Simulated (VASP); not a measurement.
All values below come from PBE GGA, VASP's PBE PAW potentials (set 64) (plane waves; VASP).

A VASP calculation is set up with these files.

**INCAR**
```
# general
SYSTEM   = Pb
PREC     = Accurate
ENCUT    = 300
LREAL    = .FALSE.
LASPH    = .TRUE.

# electronic loop
EDIFF    = 1E-8
NELM     = 100
ALGO     = Normal
LMAXMIX  = 4

# smearing
ISMEAR   = 0
SIGMA    = 0.1

# functional
GGA      = PE

# ions
IBRION   = 8
NSW      = 1
ISIF     = 2

# output
LWAVE    = .FALSE.
LCHARG   = .FALSE.

# other
LEPSILON = .FALSE.
```

KPOINTS:
```
Automatic mesh
0
Gamma
11 11 11
0 0 0
```

**POSCAR**
```
Pb
1.0
  0.0000000000   2.4750000000   2.4750000000
  2.4750000000   0.0000000000   2.4750000000
  2.4750000000   2.4750000000   0.0000000000
Pb
1
Cart
  0.0000000000   0.0000000000   0.0000000000
```

POTCAR, in this order: Pb_d (PBE.64 set). Program: vasp_std.

The run wrote:

OSZICAR:
```
       N       E                     dE             d eps       ncg     rms          rms(c)
DAV:   1     0.878146603840E+02    0.87815E+02   -0.54775E+03  1261   0.978E+02
DAV:   2     0.843551891792E-01   -0.87730E+02   -0.85867E+02  1253   0.280E+02
DAV:   3    -0.349508382350E+01   -0.35794E+01   -0.35571E+01  1459   0.668E+01
DAV:   4    -0.356526606527E+01   -0.70182E-01   -0.70166E-01  1545   0.102E+01
DAV:   5    -0.356749773361E+01   -0.22317E-02   -0.22316E-02  1434   0.154E+00    0.524E-01
DAV:   6    -0.355884058824E+01    0.86571E-02   -0.11947E-02  1495   0.199E+00    0.277E-01
DAV:   7    -0.355620863797E+01    0.26320E-02   -0.60508E-03  1457   0.133E+00    0.875E-02
DAV:   8    -0.355610028726E+01    0.10835E-03   -0.34606E-04  1436   0.366E-01    0.988E-03
DAV:   9    -0.355609853413E+01    0.17531E-05   -0.86846E-06  1557   0.547E-02    0.469E-03
DAV:  10    -0.355609849310E+01    0.41030E-07   -0.12611E-06  1346   0.113E-02    0.275E-04
DAV:  11    -0.355609848685E+01    0.62498E-08   -0.32998E-08  1430   0.267E-03
   1 F= -.35560985E+01 E0= -.35553095E+01  d E =-.157804E-02
 Linear response reoptimize wavefunctions
DAV:   1    -0.355609846830E+01    0.18550E-07   -0.33444E-09  1428   0.948E-04
DAV:   2    -0.355609846827E+01    0.28194E-10   -0.57732E-11   736   0.830E-05
 Linear response DOF=           1
 Linear response progress:
  Degree of freedom:   1/  1
       N       E                     dE             d eps       ncg     rms          rms(c)
RMM:   1    -0.316165708717E+00   -0.31617E+00   -0.21531E-01  3810   0.636E+00
RMM:   2    -0.318316083104E+00   -0.21504E-02   -0.80745E-03  4355   0.108E+00    0.211E-02
RMM:   3    -0.318221985098E+00    0.94098E-04   -0.95016E-04  4777   0.332E-01    0.976E-03
RMM:   4    -0.317976915445E+00    0.24507E-03   -0.77388E-05  4679   0.861E-02    0.263E-03
RMM:   5    -0.317974505398E+00    0.24100E-05   -0.86020E-06  4971   0.256E-02    0.183E-03
RMM:   6    -0.317967412564E+00    0.70928E-05   -0.50361E-07  4768   0.730E-03    0.236E-04
RMM:   7    -0.317969648452E+00   -0.22359E-05   -0.67706E-08  4979   0.261E-03    0.782E-05
RMM:   8    -0.317969137163E+00    0.51129E-06   -0.13611E-08  4781   0.968E-04    0.194E-05
RMM:   9    -0.317969101893E+00    0.35269E-07   -0.37393E-09  5070   0.415E-04    0.173E-05
RMM:  10    -0.317969136819E+00   -0.34926E-07   -0.14016E-09  5111   0.195E-04    0.227E-05
RMM:  11    -0.317968908208E+00    0.22861E-06   -0.81322E-10  4985   0.103E-04    0.109E-05
RMM:  12    -0.317968865829E+00    0.42379E-07   -0.65110E-10  5064   0.599E-05    0.556E-06
RMM:  13    -0.317968852557E+00    0.13272E-07   -0.49592E-10  4082   0.413E-05    0.425E-06
RMM:  14    -0.317968837565E+00    0.14992E-07    0.52054E-10  3810   0.334E-05    0.182E-06
RMM:  15    -0.317968831041E+00    0.65246E-08   -0.62999E-10  3426   0.301E-05    0.629E-07
 Linear response finished
```

File OUTCAR:
```
------------------------ aborting loop because EDIFF is reached ----------------------------------------

   1 f  =    0.137695 THz     0.865166 2PiTHz    4.593025 cm-1     0.569462 meV
             X         Y         Z           dx          dy          dz
      0.000000  0.000000  0.000000     1.000000    0.000000    0.000000

   2 f  =    0.137695 THz     0.865166 2PiTHz    4.593025 cm-1     0.569462 meV
             X         Y         Z           dx          dy          dz
      0.000000  0.000000  0.000000     0.000000    1.000000    0.000000

   3 f  =    0.137695 THz     0.865166 2PiTHz    4.593025 cm-1     0.569462 meV
             X         Y         Z           dx          dy          dz
      0.000000  0.000000  0.000000     0.000000    0.000000    1.000000

 ELASTIC MODULI CONTR FROM IONIC RELAXATION (kBar)
 Direction    XX          YY          ZZ          XY          YZ          ZX
 --------------------------------------------------------------------------------
 XX           0.0000      0.0000      0.0000      0.0000      0.0000      0.0000
 YY           0.0000      0.0000      0.0000      0.0000      0.0000      0.0000
 ZZ           0.0000      0.0000      0.0000      0.0000      0.0000      0.0000
 XY           0.0000      0.0000      0.0000      0.0000      0.0000      0.0000
 YZ           0.0000      0.0000      0.0000      0.0000      0.0000      0.0000
 ZX           0.0000      0.0000      0.0000      0.0000      0.0000      0.0000
 --------------------------------------------------------------------------------
```
(Selected blocks of OUTCAR.)

With one atom in the cell, all three modes at Γ are acoustic: they move the whole crystal and should have zero frequency. The 4.6 cm-1 printed is numerical residue, not a vibration of Pb.

The structure is a typed Pb crystal (Fm-3m). The cell was not relaxed at this level. The run is one of a series of settings (EDIFF = 1E-8, IBRION = 8, LEPSILON = .FALSE., NSW = 1 against the base run), some of them coarse on purpose.
